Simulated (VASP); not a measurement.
These are PBEsol GGA, VASP's PBE PAW potentials (set 64) (plane waves; VASP 6.6.1) values and carry that method's errors.

VASP ran on this input.

### INCAR
```
# general
SYSTEM  = MgBr2
PREC    = Accurate
ENCUT   = 400   # plane-wave cut-off (eV)
LREAL   = .False.
LASPH   = .True.   # aspherical one-centre terms
NBANDS  = 36

# electronic loop
EDIFF   = 1E-7
NELM    = 100   # most electronic steps
ALGO    = Normal   # blocked Davidson
LMAXMIX = 4   # l cut-off of mixed one-centre charges

# smearing
ISMEAR  = 0
SIGMA   = 0.01

# functional
GGA     = PS

# output
LWAVE   = .False.
LCHARG  = .False.
NEDOS   = 1001

# other
LOPTICS = .True.
CSHIFT  = 0.1
```

POSCAR:
```
MgBr2
1
    3.8136806191     0.0000000000     0.0000000000
   -1.9068403095     3.3027442842    -0.0000000000
   -0.0000000000     0.0000000000     6.4494370926
Mg Br
1 2
Direct
  0.0000000000   0.0000000000   0.0000000000
  0.3333330000   0.6666670000   0.2332974936
  0.6666670000   0.3333330000   0.7667025064
```

KPOINTS:
```
Regular mesh
0
Gamma
9 9 5
0 0 0
```

POTCAR, in this order: Mg Br (PBE.64 set). Program: vasp_std.

The run wrote:

File OSZICAR:
```
       N       E                     dE             d eps       ncg     rms          rms(c)
DAV:   1     0.636888790051E+02    0.63689E+02   -0.45564E+03  3696   0.292E+02
DAV:   2    -0.638769421519E+01   -0.70077E+02   -0.65390E+02  4440   0.815E+01
DAV:   3    -0.101380663998E+02   -0.37504E+01   -0.37112E+01  4448   0.187E+01
DAV:   4    -0.101603455674E+02   -0.22279E-01   -0.22276E-01  4272   0.152E+00
DAV:   5    -0.101605196161E+02   -0.17405E-03   -0.17405E-03  4280   0.135E-01    0.408E+00
DAV:   6    -0.998169389551E+01    0.17883E+00   -0.51198E-02  4004   0.936E-01    0.252E+00
DAV:   7    -0.995160581044E+01    0.30088E-01   -0.55242E-02  4212   0.788E-01    0.740E-01
DAV:   8    -0.995012378450E+01    0.14820E-02   -0.32664E-03  4108   0.215E-01    0.142E-01
DAV:   9    -0.995010938078E+01    0.14404E-04   -0.39145E-04  4248   0.683E-02    0.427E-02
DAV:  10    -0.995011247781E+01   -0.30970E-05   -0.18421E-05  4300   0.145E-02    0.216E-02
DAV:  11    -0.995011574442E+01   -0.32666E-05   -0.55423E-06  4056   0.717E-03    0.682E-03
DAV:  12    -0.995011618628E+01   -0.44186E-06   -0.22514E-07  4280   0.164E-03    0.183E-03
DAV:  13    -0.995011650941E+01   -0.32313E-06   -0.19005E-07  3976   0.135E-03    0.663E-04
DAV:  14    -0.995011650868E+01    0.72680E-09   -0.11327E-08  3900   0.370E-04
   1 F= -.99501165E+01 E0= -.99501165E+01  d E =-.109449E-17
 imaginary and real dielectric function
```

File OUTCAR:
```
------------------------ aborting loop because EDIFF is reached ----------------------------------------
  FORCE on cell =-STRESS in cart. coord.  units (eV):
  Direction    XX          YY          ZZ          XY          YZ          ZX
  --------------------------------------------------------------------------------------
  Total       -0.0026400     -0.0026400      0.0109084     -0.0000000      0.0000000     -0.0000000
  in kB       -0.0520688     -0.0520687      0.2151454     -0.0000000      0.0000000     -0.0000000
  external PRESSURE =       0.0370026 kB  Pullay stress =       0.0000000 kB
  volume of cell :       81.23
      direct lattice vectors                 reciprocal lattice vectors
     3.813680619  0.000000000  0.000000000     0.262213882  0.151389256  0.000000000
    -1.906840309  3.302744284  0.000000000     0.000000000  0.302778512  0.000000000
     0.000000000  0.000000000  6.449437093     0.000000000  0.000000000  0.155052291
 POSITION                                       TOTAL-FORCE (eV/Angst)
 -----------------------------------------------------------------------------------
      0.00000      0.00000      0.00000        -0.000000      0.000000      0.000000
     -0.00000      2.20183      1.50464         0.000000      0.000000     -0.017474
      1.90684      1.10091      4.94480        -0.000000      0.000000      0.017474
 -----------------------------------------------------------------------------------
    total drift:                                0.000000     -0.000000      0.000000
  FREE ENERGIE OF THE ION-ELECTRON SYSTEM (eV)
  ---------------------------------------------------
  free  energy   TOTEN  =        -9.9501165087 eV

  energy  without entropy=       -9.9501165087  energy(sigma->0) =       -9.95011651

 plasma frequency squared (from intraband transitions) (eV^2)
  --------------------------------------------------------------------------------------
       0.000       0.000      -0.000
       0.000       0.000       0.000
      -0.000       0.000       0.000

 plasma frequency squared (from interband transitions, int dw w eps(2)(w)) (eV^2)
  --------------------------------------------------------------------------------------
     253.933       0.000       0.000       0.000       0.000      -0.000
       0.000      -0.000     253.933       0.000      -0.000       0.000
       0.000       0.000      -0.000      -0.000     253.665       0.000
```
(Selected blocks of OUTCAR.)

Without a dispersion term in the relaxation, distances and binding between the weakly bound layers, chains or molecules are unreliable, and so is what depends on them.

The structure comes from a computed database's MgBr2 entry (P-3m1); how it stands against other phases isn't given here. It was relaxed first.
